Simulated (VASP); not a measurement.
Given:

```xyz
6
Lattice="4.1568 0.0000 0.0000 0.0000 4.1568 0.0000 0.0000 0.0000 2.6655" Properties=species:S:1:pos:R:3 pbc="T T T"
Si     0.0000     0.0000     0.0000
Si     2.0784     2.0784     1.3328
O      1.2694     1.2694     0.0000
O      3.3478     0.8090     1.3328
O      0.8090     3.3478     1.3328
O      2.8874     2.8874     0.0000
```

These are LDA (Ceperley-Alder, Perdew-Zunger), VASP's LDA PAW potentials (set 64) (plane waves; VASP) values and carry that method's errors. Settings: 600 eV cut-off, 8×8×12 Γ-centred mesh, Gaussian smearing of 0.050 eV, potentials Si O.

Each row applies one change to this cell, which was relaxed at other settings and keeps the small stress of the first row; at a fixed cut-off the stress holds a Pulay part, so it need not integrate to ΔE exactly. Stress is in GPa, positive when the cell is compressed; gaps are those on the k-mesh, and 0.00 means metallic.

| change | ΔE (meV/atom) | σxx | σyy | σzz | largest shear component, with its sign (GPa) | largest force (eV/Å) | gap (eV) |
|---|---|---|---|---|---|---|---|
| none | 0.0 | -0.43 | -0.43 | -0.11 | 0.00 | 0.011 | 5.76 |
| shear strain γ_xy = +0.5 % with the ions relaxed | 0.2 | -0.37 | -0.37 | -0.10 | -1.63 | 0.004 | 5.76 |
| shear strain γ_xy = -0.5 % with the ions relaxed | 0.2 | -0.37 | -0.37 | -0.10 | 1.63 | 0.005 | 5.76 |
| shear strain γ_xy = +1.0 % with the ions relaxed | 0.8 | -0.33 | -0.33 | -0.09 | -3.26 | 0.004 | 5.76 |
| shear strain γ_xy = -1.0 % with the ions relaxed | 0.8 | -0.33 | -0.33 | -0.09 | 3.26 | 0.004 | 5.76 |
| shear strain γ_xy = +1.5 % with the ions relaxed | 1.8 | -0.25 | -0.25 | -0.06 | -4.89 | 0.004 | 5.75 |
| shear strain γ_xy = -1.5 % with the ions relaxed | 1.8 | -0.25 | -0.25 | -0.06 | 4.89 | 0.004 | 5.75 |
| shear strain γ_xy = +2.0 % with the ions relaxed | 3.1 | -0.17 | -0.17 | -0.03 | -6.52 | 0.000 | 5.74 |
| shear strain γ_xy = -2.0 % with the ions relaxed | 3.1 | -0.17 | -0.17 | -0.03 | 6.52 | 0.000 | 5.74 |
| shear strain γ_xy = +2.5 % with the ions relaxed | 4.9 | -0.05 | -0.05 | 0.01 | -8.16 | 0.001 | 5.72 |
| shear strain γ_xy = -2.5 % with the ions relaxed | 4.9 | -0.05 | -0.05 | 0.01 | 8.16 | 0.001 | 5.72 |
| shear strain γ_xy = +3.0 % with the ions relaxed | 7.0 | 0.10 | 0.10 | 0.06 | -9.80 | 0.001 | 5.70 |
| shear strain γ_xy = -3.0 % with the ions relaxed | 7.0 | 0.10 | 0.10 | 0.06 | 9.80 | 0.001 | 5.70 |

Failed runs are left out, and for metals the shear rows, which the mesh's noise covers.

The compound is SiO2 in the rutile structure, stishovite, a high-pressure form.
